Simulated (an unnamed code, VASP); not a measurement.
# PbS2 in two plane-wave programs, part 2 of 2

Wanted: the spread between two codes on one cell, functional and k mesh. The cell is taken from a series of runs on this material, whose earlier steps may have relaxed, scaled, displaced or heated it; both programs get it as it stands.

VASP 6.6.1 and the unnamed code.

So far: The structure; the unnamed code: zone-centre phonons, LDA.

## (3) VASP: zone-centre phonons, LDA

Level of this step: LDA; plane waves and PAW (Pb_d, S) (VASP).

The same cell, functional (in two slightly different forms), mesh and smearing now go to VASP, with its own data sets.

Lines of VASP's logs that name or quote its potential files are left out.

Contents of INCAR:

```
SYSTEM = PbS2
PREC = Accurate
ENCUT = 500
EDIFF = 1E-08
NELM = 120
ISMEAR = 0
SIGMA = 0.01
LREAL = .FALSE.
ALGO = Normal
GGA = PW92
NBANDS = 19
LORBIT = 11
LWAVE = .FALSE.
LCHARG = .FALSE.
ISIF = 2
IBRION = 8
LASPH = .TRUE.
GGA_COMPAT = .FALSE.
NELMDL = -8
KPAR = 2
```

Contents of POSCAR:

```
PbS2
1.0
    3.6655333949      0.0000000000      0.0000000000
   -1.8327666974      3.1744450384      0.0000000000
    0.0000000000      0.0000000000     30.0000000000
Pb S
1 2
Direct
    0.3333333333      0.6666666667      0.3333333333
    0.6666666666      0.3333333334      0.3884759280
    0.6666666666      0.3333333334      0.2781907386
```

Contents of KPOINTS:

```
Automatic mesh
0
Gamma
12 12 1
0 0 0
```

The projector-augmented-wave data sets are Pb_d and S (LDA family, release 64).

On the command line:

```
mpirun -np 2 vasp_std
```

Numbers of over 12 decimals in the logs are rounded to 6 here.

The log of the run:

```text
[banner, memory and clock lines left out]
running    2 mpi-ranks, on    1 nodes
 distrk:  each k-point on    1 cores,    2 groups
 distr:  one band on    1 cores,    1 groups

 POSCAR found type information on POSCAR PbS
 POSCAR found :  2 types and       3 ions
|                                                                             |
|               ----> ADVICE to this user running VASP <----                  |
|                                                                             |
|     You enforced a specific xc type in the INCAR file but a different       |
|     [... a line on the potential file left out ...]
|     I HOPE YOU KNOW WHAT YOU ARE DOING!                                     |
|                                                                             |

 LDA part: xc-table for (Slater(with rela. corr.)+PW92), standard interpolation
 POSCAR, INCAR and KPOINTS ok, starting setup
 FFT: planning ... GRIDC
 FFT: planning ... GRID_SOFT
 FFT: planning ... GRID
 WAVECAR not read
 entering main loop
       N       E                     dE             d eps       ncg     rms          rms(c)
DAV:   1     0.225492745501E+03    0.22549E+03   -0.95311E+03   802   0.968E+02
DAV:   2     0.127415423221E+02   -0.21275E+03   -0.20888E+03  1023   0.260E+02
DAV:   3    -0.123162819187E+02   -0.25058E+02   -0.24731E+02   861   0.103E+02
DAV:   4    -0.132972541763E+02   -0.98097E+00   -0.97979E+00  1075   0.299E+01
DAV:   5    -0.133175082999E+02   -0.20254E-01   -0.20253E-01  1006   0.378E+00
DAV:   6    -0.133181273481E+02   -0.61905E-03   -0.61904E-03  1120   0.592E-01
DAV:   7    -0.133181369653E+02   -0.96172E-05   -0.96172E-05  1036   0.614E-02
DAV:   8    -0.133181370939E+02   -0.12858E-06   -0.12851E-06  1136   0.758E-03    0.690E+00
DAV:   9    -0.127779375795E+02    0.54020E+00   -0.12762E+00  1114   0.146E+01    0.489E+00
DAV:  10    -0.127422069908E+02    0.35731E-01   -0.41428E-01   961   0.448E+00    0.729E-01
DAV:  11    -0.127336230473E+02    0.85839E-02   -0.61431E-02  1044   0.263E+00    0.550E-01
DAV:  12    -0.127335246762E+02    0.98371E-04   -0.42576E-03   824   0.427E-01    0.145E-01
DAV:  13    -0.127334983733E+02    0.26303E-04   -0.75726E-04  1132   0.280E-01    0.116E-01
DAV:  14    -0.127335092091E+02   -0.10836E-04   -0.18987E-04   951   0.122E-01    0.285E-02
[...]
DAV:  20    -0.127335533555E+02   -0.80714E-05   -0.13905E-07   853   0.128E-03    0.167E-03
DAV:  21    -0.127335570677E+02   -0.37122E-05   -0.12295E-07   907   0.190E-03    0.986E-04
DAV:  22    -0.127335574649E+02   -0.39722E-06   -0.60072E-09   845   0.503E-04    0.380E-04
DAV:  23    -0.127335580750E+02   -0.61011E-06   -0.99019E-09   746   0.458E-04    0.201E-04
DAV:  24    -0.127335581925E+02   -0.11745E-06   -0.71683E-10   816   0.148E-04    0.169E-04
DAV:  25    -0.127335582929E+02   -0.10042E-06   -0.96790E-10   751   0.116E-04    0.449E-05
DAV:  26    -0.127335583136E+02   -0.20649E-07    0.77974E-11   725   0.883E-05    0.364E-05
DAV:  27    -0.127335583180E+02   -0.44465E-08    0.29675E-10   663   0.414E-05
   1 F= -.12733558E+02 E0= -.12733558E+02  d E =-.210816E-11
 Linear response reoptimize wavefunctions to high precision
DAV:   1    -0.127335583203E+02   -0.23060E-08    0.34081E-10   724   0.225E-05
DAV:   2    -0.127335583203E+02    0.14552E-10    0.33721E-10   546   0.837E-06
 Linear response DOF=           4
 Linear response progress:
  Degree of freedom:   1/  4
       N       E                     dE             d eps       ncg     rms          rms(c)
RMM:   1    -0.321272665939E+00   -0.32127E+00   -0.41156E-02  3899   0.583E+00
RMM:   2    -0.323916493487E+00   -0.26438E-02   -0.16587E-02  4362   0.120E+00    0.787E-02
RMM:   3    -0.323976951847E+00   -0.60458E-04   -0.19540E-03  4983   0.330E-01    0.421E-02
RMM:   4    -0.323579404570E+00    0.39755E-03   -0.21350E-04  4989   0.121E-01    0.941E-03
RMM:   5    -0.323534285958E+00    0.45119E-04   -0.30706E-05  5245   0.419E-02    0.361E-03
RMM:   6    -0.323547324231E+00   -0.13038E-04   -0.65912E-06  5129   0.195E-02    0.114E-03
RMM:   7    -0.323561393885E+00   -0.14070E-04   -0.13558E-06  5209   0.735E-03    0.345E-04
RMM:   8    -0.323563129824E+00   -0.17359E-05   -0.34467E-07  5302   0.340E-03    0.710E-05
RMM:   9    -0.323563742549E+00   -0.61272E-06   -0.14335E-07  5300   0.162E-03    0.375E-05
RMM:  10    -0.323564070618E+00   -0.32807E-06   -0.30650E-08  5524   0.852E-04    0.172E-05
RMM:  11    -0.323563947429E+00    0.12319E-06   -0.29870E-08  5505   0.463E-04    0.934E-06
RMM:  12    -0.323563997727E+00   -0.50299E-07   -0.48734E-09  5570   0.238E-04    0.758E-06
RMM:  13    -0.323564028759E+00   -0.31032E-07   -0.19746E-08  5440   0.133E-04    0.364E-06
RMM:  14    -0.323564075823E+00   -0.47064E-07   -0.27201E-09  5512   0.713E-05    0.139E-06
RMM:  15    -0.323564093782E+00   -0.17959E-07   -0.11754E-08  4931   0.406E-05    0.588E-07
RMM:  16    -0.323564090870E+00    0.29119E-08    0.27228E-09  4385   0.246E-05    0.439E-07
 first order change of Fermi-energy  -0.18671E-03
 force on displaced ion       1 direction 1 :  -5.022  -0.000   0.000
 Linear response progress:
  Degree of freedom:   2/  4
       N       E                     dE             d eps       ncg     rms          rms(c)
RMM:   1    -0.377158556571E+00   -0.37716E+00   -0.12184E-02  1012   0.594E+00
RMM:   2    -0.377564380250E+00   -0.40582E-03   -0.20926E-02  1121   0.123E+00    0.217E-01
RMM:   3    -0.376822339446E+00    0.74204E-03   -0.26787E-03  1337   0.383E-01    0.102E-01
RMM:   4    -0.376194185468E+00    0.62815E-03   -0.67175E-04  1249   0.155E-01    0.666E-02
RMM:   5    -0.375803709501E+00    0.39048E-03   -0.23888E-04  1281   0.830E-02    0.302E-02
RMM:   6    -0.375729568322E+00    0.74141E-04   -0.78982E-05  1359   0.365E-02    0.197E-02
RMM:   7    -0.375791217916E+00   -0.61650E-04   -0.28514E-05  1283   0.252E-02    0.421E-03
RMM:   8    -0.375782227025E+00    0.89909E-05   -0.11280E-05  1289   0.102E-02    0.924E-04
RMM:   9    -0.375785851220E+00   -0.36242E-05   -0.71310E-06  1336   0.479E-03    0.506E-04
RMM:  10    -0.375788200200E+00   -0.23490E-05   -0.11399E-06  1365   0.186E-03    0.338E-04
RMM:  11    -0.375789275403E+00   -0.10752E-05   -0.10793E-06  1289   0.104E-03    0.259E-04
RMM:  12    -0.375789008449E+00    0.26695E-06   -0.27370E-07  1419   0.488E-04    0.125E-04
RMM:  13    -0.375788520687E+00    0.48776E-06   -0.22330E-07  1374   0.467E-04    0.606E-05
RMM:  14    -0.375788593129E+00   -0.72442E-07   -0.67797E-08  1390   0.177E-04    0.284E-05
RMM:  15    -0.375788695370E+00   -0.10224E-06   -0.86732E-08  1379   0.150E-04    0.174E-05
RMM:  16    -0.375788693012E+00    0.23578E-08   -0.53941E-08  1386   0.773E-05    0.859E-06
 first order change of Fermi-energy  -0.13981E-04
 force on displaced ion       1 direction 3 :  -0.000   0.000 -14.155
 Linear response progress:
  Degree of freedom:   3/  4
       N       E                     dE             d eps       ncg     rms          rms(c)
RMM:   1    -0.103106989908E+00   -0.10311E+00   -0.32527E-02  6349   0.185E+00
RMM:   2    -0.986985131635E-01    0.44085E-02   -0.25808E-03  4720   0.629E-01    0.152E-01
RMM:   3    -0.993718926071E-01   -0.67338E-03   -0.10250E-03  5102   0.245E-01    0.521E-02
RMM:   4    -0.996859125913E-01   -0.31402E-03   -0.15920E-04  5032   0.908E-02    0.180E-02
RMM:   5    -0.998013199299E-01   -0.11541E-03   -0.31111E-05  5381   0.408E-02    0.807E-03
RMM:   6    -0.997965837792E-01    0.47362E-05   -0.50668E-06  5349   0.161E-02    0.215E-03
RMM:   7    -0.998039094649E-01   -0.73257E-05   -0.57388E-07  5457   0.462E-03    0.986E-04
RMM:   8    -0.998093786492E-01   -0.54692E-05   -0.12164E-07  5262   0.191E-03    0.113E-04
RMM:   9    -0.998085626711E-01    0.81598E-06    0.39036E-08  5662   0.851E-04    0.565E-05
RMM:  10    -0.998083305533E-01    0.23212E-06    0.19154E-08  5338   0.328E-04    0.288E-05
RMM:  11    -0.998083943644E-01   -0.63811E-07   -0.22223E-08  5873   0.155E-04    0.151E-05
RMM:  12    -0.998084631216E-01   -0.68757E-07   -0.74858E-09  5377   0.527E-05    0.748E-06
RMM:  13    -0.998084546368E-01    0.84848E-08    0.68196E-09  5165   0.266E-05    0.175E-06
 first order change of Fermi-energy   0.36739E+00
 force on displaced ion       2 direction 1 :  -0.085   0.000  -0.001
 Linear response progress:
  Degree of freedom:   4/  4
       N       E                     dE             d eps       ncg     rms          rms(c)
RMM:   1    -0.143618534587E+00   -0.14362E+00   -0.18121E-02  1579   0.207E+00
RMM:   2    -0.138649882623E+00    0.49687E-02   -0.31978E-03  1312   0.584E-01    0.192E-01
RMM:   3    -0.138792128370E+00   -0.14225E-03   -0.12453E-03  1399   0.226E-01    0.919E-02
RMM:   4    -0.138808263890E+00   -0.16136E-04   -0.31532E-04  1330   0.106E-01    0.564E-02
RMM:   5    -0.138807611737E+00    0.65215E-06   -0.80658E-05  1401   0.569E-02    0.197E-02
RMM:   6    -0.138810238133E+00   -0.26264E-05   -0.19414E-05  1388   0.270E-02    0.694E-03
RMM:   7    -0.138803200546E+00    0.70376E-05   -0.24337E-06  1297   0.926E-03    0.182E-03
RMM:   8    -0.138810493062E+00   -0.72925E-05   -0.29017E-07  1320   0.337E-03    0.816E-04
RMM:   9    -0.138813761517E+00   -0.32685E-05    0.97762E-08  1333   0.157E-03    0.261E-04
RMM:  10    -0.138814130873E+00   -0.36936E-06   -0.22857E-07  1263   0.958E-04    0.167E-04
RMM:  11    -0.138815000865E+00   -0.86999E-06    0.17477E-07  1406   0.616E-04    0.102E-04
RMM:  12    -0.138817018615E+00   -0.20177E-05    0.53520E-07  1341   0.552E-04    0.829E-05
RMM:  13    -0.138817073774E+00   -0.55160E-07    0.44353E-07  1418   0.236E-04    0.317E-05
RMM:  14    -0.138817197724E+00   -0.12395E-06   -0.12084E-07  1349   0.186E-04    0.443E-05
RMM:  15    -0.138817309489E+00   -0.11177E-06   -0.17377E-07  1416   0.109E-04    0.185E-05
RMM:  16    -0.138817444881E+00   -0.13539E-06   -0.13447E-08  1429   0.910E-05    0.156E-05
RMM:  17    -0.138817410072E+00    0.34809E-07   -0.18155E-07  1408   0.432E-05    0.420E-06
RMM:  18    -0.138817419838E+00   -0.97665E-08   -0.14155E-09  1409   0.359E-05    0.303E-06
 first order change of Fermi-energy   0.76572E-01
 force on displaced ion       2 direction 3 :  -0.000  -0.000  -9.857
 Linear response finished
```

Hardware: 2 MPI ranks of Intel Xeon Platinum 8259CL at 2.50GHz (Skylake/Cascade Lake), shared host.

From OUTCAR (step 3):

```text
ion  position               nearest neighbor table
   1  0.333  0.667  0.333-   3 2.69   2 2.69   3 2.69   2 2.69   3 2.69   2 2.69
   2  0.667  0.333  0.388-   1 2.69   1 2.69   1 2.69
   3  0.667  0.333  0.278-   1 2.69   1 2.69   1 2.69

  LATTYP: Found a hexagonal cell.
 ALAT       =     3.6655333949
 C/A-ratio  =     8.1843477519

 Subroutine GETGRP returns: Found 12 space group operations
 (whereof  6 operations were pure point group operations)

The static configuration has the point symmetry C_3v.
 The point group associated with its full space group is D_3h.

 Found     19 irreducible k-points:

   k-points           NKPTS =     19   k-points in BZ     NKDIM =     19   number of bands    NBANDS=     19

   dimension x,y,z NGX =    28 NGY =   28 NGZ =  224
   dimension x,y,z NGXF=    56 NGYF=   56 NGZF=  448

   ENCUT  =  500.0 eV  36.75 Ry    6.06 a.u.   6.68  6.68 54.70*2*pi/ulx,y,z

   NELECT =      26.0000    total number of electrons

 k-points in reciprocal lattice and weights: Automatic mesh
   0.00000000  0.00000000  0.00000000       0.007
   0.08333333  0.00000000  0.00000000       0.042
   0.16666667  0.00000000  0.00000000       0.042
   0.25000000  0.00000000  0.00000000       0.042
   0.33333333  0.00000000  0.00000000       0.042
   0.41666667  0.00000000  0.00000000       0.042
   0.50000000  0.00000000  0.00000000       0.021
   0.08333333  0.08333333  0.00000000       0.042
   0.16666667  0.08333333  0.00000000       0.083
[...]
0.33333333  0.25000000  0.00000000       0.083
   0.33333333  0.33333333  0.00000000       0.014

 average (electrostatic) potential at core
       1-101.3262       2 -95.4844       3 -95.4844

  Total       -0.0338080     -0.0338080     -0.0642314     -0.0000000      0.0000000      0.0000000
  in kB       -0.1551685     -0.1551685     -0.2948028     -0.0000000      0.0000000      0.0000000
  external PRESSURE =      -0.2017133 kB  Pullay stress =       0.0000000 kB

  energy-cutoff  :      500.00
  volume of cell :      349.08
      direct lattice vectors                 reciprocal lattice vectors
     3.665533395  0.000000000  0.000000000     0.272811592  0.157507846  0.000000000
    -1.832766697  3.174445038  0.000000000     0.000000000  0.315015692  0.000000000
     0.000000000  0.000000000 30.000000000     0.000000000  0.000000000  0.033333333

 POSITION                                       TOTAL-FORCE (eV/Angst)
 -----------------------------------------------------------------------------------
     -0.00000      2.11630     10.00000        -0.000000      0.000000      0.000000
      1.83277      1.05815     11.65428         0.000000      0.000000     -0.010216
      1.83277      1.05815      8.34572         0.000000     -0.000000      0.010216
 -----------------------------------------------------------------------------------
    total drift:                                0.000001     -0.000000      0.000016

 Eigenvectors and eigenvalues of the dynamical matrix
 ----------------------------------------------------

   1 f  =    9.808629 THz    61.629432 2PiTHz  327.180638 cm-1    40.565211 meV
             X         Y         Z           dx          dy          dz
     -0.000000  2.116297 10.000000    -0.000000    0.000000   -0.000000
      1.832767  1.058148 11.654278     0.000000    0.000000   -0.707107
      1.832767  1.058148  8.345722     0.000000   -0.000000    0.707107

   2 f  =    8.410585 THz    52.845265 2PiTHz  280.546923 cm-1    34.783370 meV
             X         Y         Z           dx          dy          dz
     -0.000000  2.116297 10.000000    -0.000000    0.000000    0.485824
      1.832767  1.058148 11.654278     0.000000    0.000000   -0.618051
      1.832767  1.058148  8.345722     0.000000   -0.000000   -0.618051

   3 f  =    5.012197 THz    31.492561 2PiTHz  167.188885 cm-1    20.728771 meV
             X         Y         Z           dx          dy          dz
     -0.000000  2.116297 10.000000    -0.355548   -0.330758    0.000000
      1.832767  1.058148 11.654278     0.452581    0.421026   -0.000000
      1.832767  1.058148  8.345722     0.452581    0.421026    0.000000

   4 f  =    5.012197 THz    31.492561 2PiTHz  167.188885 cm-1    20.728771 meV
             X         Y         Z           dx          dy          dz
     -0.000000  2.116297 10.000000    -0.330758    0.355548    0.000000
      1.832767  1.058148 11.654278     0.421026   -0.452581    0.000000
      1.832767  1.058148  8.345722     0.421026   -0.452581    0.000000

   5 f/i=    0.003212 THz     0.020183 2PiTHz    0.107147 cm-1     0.013284 meV
             X         Y         Z           dx          dy          dz
     -0.000000  2.116297 10.000000    -0.820628   -0.301254   -0.000000
      1.832767  1.058148 11.654278    -0.322343   -0.118333   -0.000000
      1.832767  1.058148  8.345722    -0.322343   -0.118333   -0.000000

   6 f/i=    0.003212 THz     0.020183 2PiTHz    0.107147 cm-1     0.013284 meV
             X         Y         Z           dx          dy          dz
     -0.000000  2.116297 10.000000    -0.301254    0.820628    0.000000
      1.832767  1.058148 11.654278    -0.118333    0.322343    0.000000
      1.832767  1.058148  8.345722    -0.118333    0.322343    0.000000

   7 f/i=    0.003314 THz     0.020821 2PiTHz    0.110534 cm-1     0.013705 meV
             X         Y         Z           dx          dy          dz
     -0.000000  2.116297 10.000000     0.000000    0.000000   -0.874057
      1.832767  1.058148 11.654278     0.000000    0.000000   -0.343530
      1.832767  1.058148  8.345722     0.000000    0.000000   -0.343530

   8 f/i=    4.230893 THz    26.583485 2PiTHz  141.127401 cm-1    17.497560 meV
             X         Y         Z           dx          dy          dz
     -0.000000  2.116297 10.000000     0.000000   -0.000000   -0.000000
      1.832767  1.058148 11.654278    -0.481619    0.517729   -0.000000
      1.832767  1.058148  8.345722     0.481619   -0.517729   -0.000000

   9 f/i=    4.230893 THz    26.583485 2PiTHz  141.127401 cm-1    17.497560 meV
             X         Y         Z           dx          dy          dz
     -0.000000  2.116297 10.000000     0.000000    0.000000    0.000000
      1.832767  1.058148 11.654278    -0.517729   -0.481619   -0.000000
      1.832767  1.058148  8.345722     0.517729    0.481619   -0.000000

 ELASTIC MODULI CONTR FROM IONIC RELAXATION (kBar)
 Direction    XX          YY          ZZ          XY          YZ          ZX
 --------------------------------------------------------------------------------
 XX         -10.7715     -2.6181    -46.0973     -0.0000     -0.0000      0.0000
 YY          -2.6181    -10.7715    -46.0973     -0.0000      0.0000     -0.0000
 ZZ         -46.0973    -46.0973   -317.4039     -0.0000      0.0000      0.0000
 XY          -0.0000     -0.0000     -0.0000     -4.0767      0.0000      0.0000
 YZ          -0.0000      0.0000      0.0000      0.0000      0.0000     -0.0000
 ZX           0.0000     -0.0000      0.0000     -0.0000     -0.0000      0.0000
 --------------------------------------------------------------------------------
```

## (4) Side by side

Known differences besides the potentials themselves: the unnamed code cuts the interaction across the vacuum, VASP repeats the sheet without a dipole correction; VASP's run holds the zone centre alone; the cutoff is 420 eV in the unnamed code and 500 eV in VASP; VASP's log shows a relativistic correction to its local exchange, the unnamed code's none. Total energies have different zeros and are not compared.

Compared:

```csv
quantity,unnamed code,VASP,difference
"optical mode 1 to 2 (imaginary, printed as negative) (cm⁻¹)",-141.8,-141.1,-0.7
optical mode 3 to 4 (cm⁻¹),167.7,167.2,+0.29 %
optical mode 5 (cm⁻¹),279.7,280.5,-0.32 %
optical mode 6 (cm⁻¹),327.3,327.2,+0.05 %
```

Modes are paired by rising frequency, not by their patterns, so a pair may set unlike modes beside each other; they are those without the splitting of longitudinal modes. Where the cell holds vacuum, a pressure given here is an average over it and none of the material.

## (5) Outcome

```json
{
 "r.m.s. difference of the optical zone-centre modes, each program's sorted by frequency (zone-centre phonons, LDA)": "0.61 cm⁻¹"
}
```

The r.m.s. difference of the optical zone-centre modes, each program's sorted by frequency is 0.61 cm⁻¹ (zone-centre phonons, LDA). How closely two codes agree says nothing of how well the functional describes the real material.

[Lines on the potential files, build, host, timing and source positions are cut from VASP's logs without a mark.]

[Logs are printed without paths, hosts, clocks, repeated set-up lines and the standing remarks that a program may print on its own settings, such as how far it seeks lower states.]

[Hosts, paths, dates, database ids (printed as entryN), source tags and the programs' standing remarks are cut or masked in the printed files.]

[VASP runs that did not converge can be left out without a line of their own.]
